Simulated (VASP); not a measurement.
# CaZrN2 (P3m1) in VASP: a series of runs

CaZrN2 is run at these levels: PBE, r2SCAN; tasks: single point.

Everything below comes from runs of VASP 6.6.1. Logs are shortened: lines on timing, memory, paths and dates and some standing lists are left out, and cuts for length are marked.

## (1) The cell of the first run

Symmetry: P3m1, No. 156, trigonal system. Conventional cell: a = 3.700 Å, b = 3.700 Å, c = 5.668 Å, α = 90.00°, β = 90.00°, γ = 120.00°. Ca (site symmetry 3m) has 4 N at 2.27 to 2.50 Å within 3.0 Å. Within 2.6 Å of Zr (site symmetry 3m) lie 4 N at 1.93 to 2.19 Å. N (site symmetry 3m) has 3 Zr at 2.19 Å and 1 Ca at 2.50 Å within 2.9 Å. Within 2.6 Å of N (site symmetry 3m) lie 1 Zr at 1.93 Å and 3 Ca at 2.27 Å.

## (2) Single point, PBE

INCAR reads:

```
PREC = Accurate ; ENCUT = 600
EDIFF = 1E-6 ; ISMEAR = 0
SIGMA = 0.01 ; LREAL = False
LASPH = True ; NELM = 120
ALGO = Normal ; ISIF = 2
LWAVE = False ; LCHARG = True
GGA = PE ; LELF = True
LVHAR = True ; NBANDS = 24
GGA_COMPAT = False
```

KPOINTS reads:

```
Automatic mesh
0
Gamma
  6 6 4
```

POSCAR reads:

```
CaZrN2
1.0
    3.6999865885      0.0000000000      0.0000000000
   -1.8499932943      3.2042823792      0.0000000000
    0.0000000000      0.0000000000      5.6684599424
Ca Zr N
1 1 2
Direct
    0.3333333333      0.6666666667     -0.0207275265
    0.6666666667      0.3333333333      0.5051522393
    0.3333333333      0.6666666667      0.4205121759
    0.6666666667      0.3333333333      0.8450631112
```

Potentials or basis: VASP PAW PBE potentials, release 64 (Ca_sv, Zr_sv, N).

On the command line:

```
$ cat potpaw_PBE.64/Ca_sv/POTCAR potpaw_PBE.64/Zr_sv/POTCAR potpaw_PBE.64/N/POTCAR > POTCAR
$ mpirun -np 1 vasp_std > vasp.out
```

OUTCAR:

```text
PREC = Accurate
   ENCUT = 600
   EDIFF = 1E-6
   ISMEAR = 0
   LREAL = False
   LASPH = True
   NELM = 120
   ISIF = 2
   GGA = PE

 ion  position               nearest neighbor table
   1  0.333  0.667  0.979-   4 2.27   4 2.27   4 2.27   2 3.43   2 3.43   2 3.43
   2  0.667  0.333  0.505-   4 1.93   3 2.19   3 2.19   3 2.19   1 3.43   1 3.43   1 3.43
   3  0.333  0.667  0.421-   2 2.19   2 2.19   2 2.19
   4  0.667  0.333  0.845-   2 1.93   1 2.27   1 2.27   1 2.27

  LATTYP: Found a hexagonal cell.
 ALAT       =     3.6999865885
 C/A-ratio  =     1.5320217538

  Lattice vectors:

 A1 = (   3.6999865885,   0.0000000000,   0.0000000000)
 A2 = (  -1.8499932943,   3.2042823792,   0.0000000000)
 A3 = (   0.0000000000,   0.0000000000,   5.6684599424)

Analysis of symmetry for initial positions (statically):
=====================================================================
 Subroutine PRICEL returns:
 Original cell was already a primitive cell.

 Routine SETGRP: Setting up the symmetry group for a
 hexagonal supercell.

 Subroutine GETGRP returns: Found  6 space group operations
 (whereof  6 operations were pure point group operations)
 out of a pool of 24 trial point group operations.

The static configuration has the point symmetry C_3v.

Analysis of symmetry for dynamics (positions and initial velocities):
=====================================================================
 Subroutine PRICEL returns:
 Original cell was already a primitive cell.

 Routine SETGRP: Setting up the symmetry group for a
 hexagonal supercell.

 Subroutine GETGRP returns: Found  6 space group operations
 (whereof  6 operations were pure point group operations)
 out of a pool of 24 trial point group operations.

The dynamic configuration has the point symmetry C_3v.

 Subroutine INISYM returns: Found  6 space group operations
 (whereof  6 operations are pure point group operations),
 and found     1 'primitive' translations

----------------------------------------------------------------------------------------

                                     Primitive cell

  volume of cell :      67.2041

  direct lattice vectors                    reciprocal lattice vectors
     3.699986588  0.000000000  0.000000000     0.270271250  0.156041179  0.000000000
    -1.849993294  3.204282379  0.000000000     0.000000000  0.312082358  0.000000000
     0.000000000  0.000000000  5.668459942     0.000000000  0.000000000  0.176414760

  length of vectors
     3.699986588  3.699986588  5.668459942     0.312082358  0.312082358  0.176414760

  position of ions in fractional coordinates (direct lattice)
     0.333333333  0.666666667  0.979272473
     0.666666667  0.333333333  0.505152239
     0.333333333  0.666666667  0.420512176
     0.666666667  0.333333333  0.845063111

  ion indices of the primitive-cell ions
   primitive index   ion index
                 1           1
                 2           2
                 3           3
                 4           4

----------------------------------------------------------------------------------------

 KPOINTS: Automatic mesh

Automatic generation of k-mesh.
 Grid dimensions read from file:
 generate k-points for:    6    6    4

 Generating k-lattice:

  Cartesian coordinates                     Fractional coordinates (reciprocal lattice)
     0.045045208  0.026006863  0.000000000     0.166666667 -0.000000000  0.000000000
     0.000000000  0.052013726  0.000000000     0.000000000  0.166666667  0.000000000
     0.000000000  0.000000000  0.044103690     0.000000000  0.000000000  0.250000000

  Length of vectors
     0.052013726  0.052013726  0.044103690

  Shift w.r.t. Gamma in fractional coordinates (k-lattice)
     0.000000000  0.000000000  0.000000000

 Subroutine IBZKPT returns following result:
 ===========================================

 Found     24 irreducible k-points:

 Following reciprocal coordinates:
            Coordinates               Weight
  0.000000  0.000000  0.000000      1.000000
  0.166667  0.000000  0.000000      6.000000
  0.333333  0.000000  0.000000      6.000000
  0.500000  0.000000  0.000000      3.000000
  0.166667  0.166667  0.000000      6.000000
  0.333333  0.166667  0.000000     12.000000
[... 16 lines left out ...]
  0.333333  0.166667  0.500000     12.000000
  0.333333  0.333333  0.500000      2.000000
   k-points           NKPTS =     24   k-points in BZ     NKDIM =     24   number of bands    NBANDS=     24
   number of dos      NEDOS =    301   number of ions     NIONS =      4
   total plane-waves  NPLWV =  43200
   dimension x,y,z NGX =    30 NGY =   30 NGZ =   48
   dimension x,y,z NGXF=    60 NGYF=   60 NGZF=   96
   ions per type =               1   1   2
   NGX,Y,Z   is equivalent  to a cutoff of  13.48, 13.48, 14.08 a.u.
   NGXF,Y,Z  is equivalent  to a cutoff of  26.96, 26.96, 28.16 a.u.
 SYSTEM =  unknown system
   PREC   = accura    normal or accurate (medium, high low for compatibility)
   ISTART =      0    job   : 0-new  1-cont  2-samecut
   ICHARG =      2    charge: 1-file 2-atom 10-const
   ISPIN  =      1    spin polarized calculation?
   LNONCOLLINEAR =      F non collinear calculations
   LSORBIT =      F    spin-orbit coupling
   LASPH  =      T    aspherical Exc in radial PAW
   ENCUT  =  600.0 eV  44.10 Ry    6.64 a.u.   7.39  7.39 11.32*2*pi/ulx,y,z
   NELM   =    120;   NELMIN=  2; NELMDL= -5     # of ELM steps
   EDIFF  = 0.1E-05   stopping-criterion for ELM
   LREAL  =      F    real-space projection
   EDIFFG = 0.1E-04   stopping-criterion for IOM
   NSW    =      0    number of steps for IOM
   IBRION =     -1    ionic relax: 0-MD 1-quasi-New 2-CG
   NFREE  =      0    steps in history (QN), initial steepest desc. (CG)
   ISIF   =      2    stress and relaxation
   ISYM   =      2    0-nonsym 1-usesym 2-fastsym
   POTIM  = 0.5000    time-step for ionic-motion
   TEBEG  =    0.0;   TEEND  =   0.0 temperature during run
   PSTRESS=    0.0 pullay stress
   NELECT =      32.0000    total number of electrons
   NUPDOWN=      -1.0000    fix difference up-down
   EMIN   =  10.00;   EMAX   =-10.00  energy-range for DOS
   EFERMI =   0.00;   METHOD = LEGACY
   ISMEAR =     0;   SIGMA  =   0.01  broadening in eV -4-tet -1-fermi 0-gaus
   EFERMI_NEDOS =   21; number of points for ismear=-14 and -15
   IALGO  =     38    algorithm
   IMIX   =      4    mixing-type and parameters
     AMIX     =   0.40;   BMIX     =  1.00
     AMIX_MAG =   1.60;   BMIX_MAG =  1.00
  volume/ion in A,a.u.               =      16.80       113.38
  Fermi-wavevector in a.u.,A,eV,Ry     =   1.278379  2.415785 22.235346  1.634252
  Thomas-Fermi vector in A             =   2.410925
   LORBIT       =      0    0 simple, 1 ext, 2 COOP (PROOUT), +10 PAW based schemes
   GGA     = PE    functional components
   LHFCALC =     F    Hartree Fock is set to
   AEXX    =    0.0000 exact exchange contribution
   IVDW    =     0    specifies the selected vdW correction
   LEPSILON=     F    determine dielectric tensor
   LRPA    =     F    only Hartree local field effects (RPA)
 non-spin polarized calculation
 Gauss-broadening in eV      SIGMA  =   0.01
  energy-cutoff  :      600.00
  volume of cell :       67.20
 maximum number of plane-waves:      2279
 NGX is ok and might be reduce to    30
   NGX = 15   NGY = 15   NGZ = 23

 number of electron      32.0000001 magnetization

 Free energy of the ion-electron system (eV)
  ---------------------------------------------------
  ext. energy  EPLUGINS =         0.00000000
  ---------------------------------------------------
  free energy    TOTEN  =       -32.37692420 eV

  energy without entropy =      -32.37692420  energy(sigma->0) =      -32.37692420

 E-fermi :   4.0332     XC(G=0):  -9.9438

 val. band max:        3.8885455869   @ k =   0.3333   0.3333   0.5000
 cond. band min:       5.9092530142   @ k =   0.3333   0.3333   0.0000
 fundamental gap:      2.0207074273
 Fermi energy:         4.0332476451

 k-point     1 :       0.0000    0.0000    0.0000
  band No.  band energies     occupation
      1     -43.5300      2.00000
      2     -34.0733      2.00000
      3     -21.8391      2.00000
      4     -21.5422      2.00000
      5     -21.5422      2.00000
      6     -15.2482      2.00000
[... 16 lines left out ...]
     23      11.3550      0.00000
     24      11.7534      0.00000

 k-point     2 :       0.1667    0.0000    0.0000
  band No.  band energies     occupation
      1     -43.5251      2.00000
      2     -34.0663      2.00000
      3     -21.8302      2.00000
      4     -21.6214      2.00000
      5     -21.5585      2.00000
      6     -15.2500      2.00000
[... 16 lines left out ...]
     23      11.0655      0.00000
     24      11.6460      0.00000

 k-point     3 :       0.3333    0.0000    0.0000
  band No.  band energies     occupation
      1     -43.5153      2.00000
      2     -34.0524      2.00000
      3     -21.8155      2.00000
      4     -21.7718      2.00000
      5     -21.5909      2.00000
      6     -15.3847      2.00000
[... 16 lines left out ...]
     23      10.8082      0.00000
     24      11.2938      0.00000

 k-point     4 :       0.5000    0.0000    0.0000
  band No.  band energies     occupation
      1     -43.5104      2.00000
      2     -34.0454      2.00000
      3     -21.8545      2.00000
      4     -21.7983      2.00000
      5     -21.6071      2.00000
      6     -15.4718      2.00000
[... 16 lines left out ...]
     23      10.6146      0.00000
     24      11.4694      0.00000

 k-point     5 :       0.1667    0.1667    0.0000
  band No.  band energies     occupation
      1     -43.5177      2.00000
      2     -34.0559      2.00000
      3     -21.8174      2.00000
      4     -21.7237      2.00000
      5     -21.5962      2.00000
      6     -15.3275      2.00000
[... 451 lines left out ...]
 k-point    22 :       0.1667    0.1667    0.5000
  band No.  band energies     occupation
      1     -43.5177      2.00000
      2     -34.0560      2.00000
      3     -21.8174      2.00000
      4     -21.7252      2.00000
      5     -21.5960      2.00000
      6     -15.3254      2.00000
[... 16 lines left out ...]
     23      10.8631      0.00000
     24      11.2753      0.00000

 k-point    23 :       0.3333    0.1667    0.5000
  band No.  band energies     occupation
      1     -43.5103      2.00000
      2     -34.0453      2.00000
      3     -21.8256      2.00000
      4     -21.7991      2.00000
      5     -21.6420      2.00000
      6     -15.4231      2.00000
[... 16 lines left out ...]
     23      10.8842      0.00000
     24      11.1843      0.00000

 k-point    24 :       0.3333    0.3333    0.5000
  band No.  band energies     occupation
      1     -43.5079      2.00000
      2     -34.0418      2.00000
      3     -21.8108      2.00000
      4     -21.7984      2.00000
      5     -21.7012      2.00000
      6     -15.4092      2.00000
[... 16 lines left out ...]
     23      10.9392      0.00000
     24      11.0756      0.00000

------------------------ aborting loop because EDIFF is reached ----------------------------------------

  FORCE on cell =-STRESS in cart. coord.  units (eV):
  Direction    XX          YY          ZZ          XY          YZ          ZX
  --------------------------------------------------------------------------------------
  -------------------------------------------------------------------------------------
  Total        0.5029063      0.5029063      0.8914479     -0.0000000      0.0000000      0.0000000
  in kB       11.9895168     11.9895168     21.2525252     -0.0000000      0.0000000      0.0000000
  external PRESSURE =      15.0771863 kB  Pullay stress =       0.0000000 kB

 VOLUME and BASIS-vectors are now :
 -----------------------------------------------------------------------------
  energy-cutoff  :      600.00
  volume of cell :       67.20
      direct lattice vectors                 reciprocal lattice vectors
     3.699986588  0.000000000  0.000000000     0.270271250  0.156041179  0.000000000
    -1.849993294  3.204282379  0.000000000     0.000000000  0.312082358  0.000000000
     0.000000000  0.000000000  5.668459942     0.000000000  0.000000000  0.176414760

 POSITION                                       TOTAL-FORCE (eV/Angst)
 -----------------------------------------------------------------------------------
     -0.00000      2.13619      5.55097         0.000000     -0.000000      0.043432
      1.84999      1.06809      2.86344        -0.000000      0.000000     -0.224241
     -0.00000      2.13619      2.38366        -0.000000      0.000000      0.013709
      1.84999      1.06809      4.79021         0.000000     -0.000000      0.167100
 -----------------------------------------------------------------------------------
    total drift:                               -0.000000      0.000000     -0.000079

  FREE ENERGIE OF THE ION-ELECTRON SYSTEM (eV)
  ---------------------------------------------------
  free  energy   TOTEN  =       -32.3769242017 eV

  energy  without entropy=      -32.3769242017  energy(sigma->0) =      -32.37692420
```

Run time: 83 s. Hardware: 1 thread of Intel Xeon 8259CL, shared host; peak memory 0.23 GiB.

What came out:

```yaml
Free_energy: -32.3769 eV
Pressure: 1.5 GPa
Largest_force: 0.224 eV/Å
Band_gap_on_the_k_mesh: 2.02 eV (least direct gap 2.06 eV)
```

Forces on the atoms (eV/Å):
```
Ca   0.000  0.000  0.043
Zr   0.000  0.000 -0.224
N    0.000  0.000  0.014
N    0.000  0.000  0.167
```

Stress tensor (GPa, compression positive):
```
1.20 0.00 0.00
0.00 1.20 0.00
0.00 0.00 2.13
```

(Continued in part 2 of 2.)
